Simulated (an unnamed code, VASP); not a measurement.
## P2C2O: VASP beside the unnamed code

```xyz
5
Lattice="3.5344 0.0000 0.0000 -1.7672 3.0608 0.0000 0.0000 0.0000 7.6654" Properties=species:S:1:pos:R:3 pbc="T T T"
P     0.0000    2.0406    0.5208
P     1.7672    1.0203    7.1445
C     0.0000    2.0406    1.8223
C     1.7672    1.0203    5.8431
O     0.0000    0.0000    3.8327
```

Alike in both runs: task single point; functional PBE; dispersion D3(BJ); k mesh 6 × 6 × 2; occupations gaussian, width 0.1 eV; no spin polarisation.

|  | VASP | unnamed code |
| --- | --- | --- |
| version | VASP 6.6.1 | unnamed code |
| potentials or method | VASP PAW PBE potentials, release 64 (P, C, O) | scalar-relativistic, plane waves, PAW |
| plane-wave cutoff (eV) | 520 | 420 |
| valence electrons in the cell | 24 | 24 |

The unnamed code gave:

| Item | Value |
| --- | --- |
| gap on the k mesh at the Fermi level (eV) | none |
| rms of the force components (eV/Å) | 14.937 |

What did VASP give for the same quantities?

gap on the k mesh at the Fermi level (eV): none; rms of the force components (eV/Å): 14.525.

Atom by atom the forces differ by 0.414 eV/Å (rms over components). A gap of «none» marks a metal or a gap that the smearing closes.

Caveats: the k mesh is coarse (spacing up to 0.41 Å⁻¹), so the values aren't converged; forces of over 1 eV/Å show positions far from the minimum, so gaps and moduli don't describe the material at rest.

Run times:

|  | VASP | unnamed code |
| --- | --- | --- |
| wall time | not given | 3.6 s |
| run on | 1 core | 1 thread |
| processor | AMD EPYC 7R43 (Zen 3) | Arm Neoverse N1 |
| launch command | `mpirun -np 1 vasp_std > vasp.out` | `dft run input.yaml --threads 1 --pin off --max-ram 2560MiB --backend cpu --events-out ev --progress --plain --runs-dir out` |

Each run was timed once on a shared host, so it is rough. A time includes anything else that the run computed. The unnamed code was a development build. These times show the scale of the cost.
